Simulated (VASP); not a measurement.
These are HSE06 screened hybrid, VASP's PBE PAW potentials (set 64) (plane waves; VASP) values and carry that method's errors.

Input for VASP

**KPOINTS**
```
Automatic mesh
0
Gamma
1 1 1
0 0 0
```

INCAR:
```
# general
SYSTEM  =Al35N36
PREC    =Normal
ENCUT   =400
LREAL   =Auto
LASPH   =.True.
ISYM    =0
NELECT  =284.0

# electronic loop
EDIFF   =1E-5
NELM    =50
NELMIN  =4
ALGO    =Normal

# smearing
ISMEAR  =0
SIGMA   =0.05

# functional
GGA     =PE
LHFCALC =.True.
AEXX    =0.25
HFSCREEN=0.2
PRECFOCK=Fast

# spin
ISPIN   =2
MAGMOM  =71*0.0282
NUPDOWN =2

# ions
ISIF    =0

# output
LWAVE   =.False.
LCHARG  =.False.
LORBIT  =10
```

POSCAR:
```
Al35N36
1
    4.6932676572    -8.1289780182     0.0000000000
    4.6932676572     8.1289780182     0.0000000000
    0.0000000000     0.0000000000    10.0192026154
Al N
35 36
Direct
  0.2219429391   0.1110400107   0.2486549287
  0.1104350345   0.2212521976   0.9989175745
  0.2217910006   0.1104075948   0.7503770439
  0.1114763136   0.2196169644   0.5014389650
  0.2231247020   0.4448440880   0.2471720438
  0.1103105587   0.5554384244   0.9989208918
  0.2183354244   0.4422888350   0.7487676894
  0.1114088102   0.5582274508   0.5013963407
  0.2218774356   0.7774152234   0.2486770423
  0.1109102448   0.8886422842   0.0002380993
  0.2217935720   0.7775610454   0.7503817648
  0.1107672681   0.8886624778   0.4991290210
  0.5550818592   0.1108063938   0.2491101517
  0.4440070170   0.2211563503   0.9989811669
  0.5556628851   0.1109003091   0.7498203918
  0.4410692932   0.2196541099   0.5014688930
  0.5545729558   0.4448292522   0.2473290160
  0.4442141382   0.5553129359   0.9968852456
  0.5571659865   0.4422989605   0.7488646322
  0.5546508936   0.7763724440   0.2471823039
  0.4439750367   0.8891336731   0.9989472023
  0.5571770175   0.7811013658   0.7488052199
  0.4411377468   0.8878736654   0.5013838694
  0.8886424365   0.1108088485   0.2491297955
  0.7775183681   0.2219433778   0.0001521137
  0.8884482655   0.1109490935   0.7498321408
  0.7774161927   0.2219666278   0.4986665152
  0.8886353395   0.4444833141   0.2491079479
  0.7782763328   0.5554720711   0.9989845459
  0.8884502167   0.4437600483   0.7498332900
  0.7797433596   0.5583505459   0.5014398465
  0.8884236631   0.7774985587   0.2486624517
  0.7783040050   0.8892008350   0.9989276399
  0.8889835122   0.7776184449   0.7503526198
  0.7797942393   0.8879481178   0.5014074681
  0.2215104953   0.1100488646   0.4413409471
  0.1108362376   0.2216448405   0.1902563945
  0.2218199199   0.1104165166   0.9416500391
  0.1103512674   0.2207129062   0.6920934731
  0.1971847131   0.4317854009   0.4349469566
  0.1108431535   0.5557206782   0.1902414314
  0.2204230082   0.4433930865   0.9419434193
  0.1103743139   0.5558517049   0.6920546400
  0.2214193244   0.7779112934   0.4413850960
  0.1108217857   0.8887187655   0.1915889986
  0.2217387034   0.7776489498   0.9416674831
  0.1108670255   0.8885490333   0.6915910303
  0.5547139418   0.1106068981   0.4412605245
  0.4437448765   0.2215843022   0.1903010174
  0.5558084809   0.1110413812   0.9413372032
  0.4435049600   0.2206959741   0.6921622177
  0.5674707947   0.4318752333   0.4351016968
  0.4441363315   0.5553756679   0.1893402131
  0.5561152567   0.4433558002   0.9420704407
  0.4442167263   0.5552419737   0.7163798605
  0.5676384866   0.8023005343   0.4349363255
  0.4436756787   0.8886478168   0.1902815249
  0.5561585471   0.7791321597   0.9419755901
  0.4434729039   0.8889513252   0.6920438842
  0.8887616621   0.1106330652   0.4412948678
  0.7774406255   0.2220375356   0.1919502015
  0.8884619959   0.1111077428   0.9413538172
  0.7775524890   0.2219218384   0.6910683006
  0.8887642573   0.4446537207   0.4412495007
  0.7777615221   0.5557067163   0.1903014841
  0.8883681253   0.4436786010   0.9413364632
  0.7786797758   0.5559184822   0.6921185527
  0.8894438233   0.7779529791   0.4413564603
  0.7778415091   0.8886951235   0.1902392439
  0.8890684391   0.7777065495   0.9416126795
  0.7786747784   0.8890045987   0.6920741483
```

POTCAR, in this order: Al N (PBE.64 set). Program: vasp_gam. Read from the step before: WAVECAR.

The cell is charged, with a uniform compensating background. NUPDOWN holds the cell moment at 2 μB, so this need not be the ground state: a state of higher spin may lie lower. The supercell is sampled at Γ alone, which is coarse: total energies, pressure and levels can be off, energies of defects by several tenths of an eV.

**Question.** Predict the energy per atom (σ→0).

**Answer.** 
```yaml
energy per atom (σ→0): -840.0 kJ/mol of atoms
```

OSZICAR:
```
...
DAV:   5    -0.618158961628E+03    0.18777E-02   -0.68041E-03   824   0.171E-01    0.721E+00
DAV:   6    -0.618158386100E+03    0.57553E-03   -0.16404E-03   869   0.103E-01    0.422E+00
DAV:   7    -0.618158124965E+03    0.26113E-03   -0.67771E-04   821   0.749E-02    0.243E+00
DAV:   8    -0.618158054133E+03    0.70832E-04   -0.28633E-04   824   0.456E-02    0.138E+00
DAV:   9    -0.618158012004E+03    0.42130E-04   -0.58039E-05   754   0.233E-02    0.792E-01
DAV:  10    -0.618157995750E+03    0.16254E-04   -0.19846E-05   608   0.154E-02    0.462E-01
DAV:  11    -0.618157990314E+03    0.54363E-05   -0.91389E-06   514   0.108E-02
   1 F= -.61815799E+03 E0= -.61815799E+03  d E =-.790275E-12  mag=     2.0000
```

The cell is a supercell with a defect, built from AlN (wurtzite): vac_Al, charge +1. The cell's shape comes from a PBE relaxation.
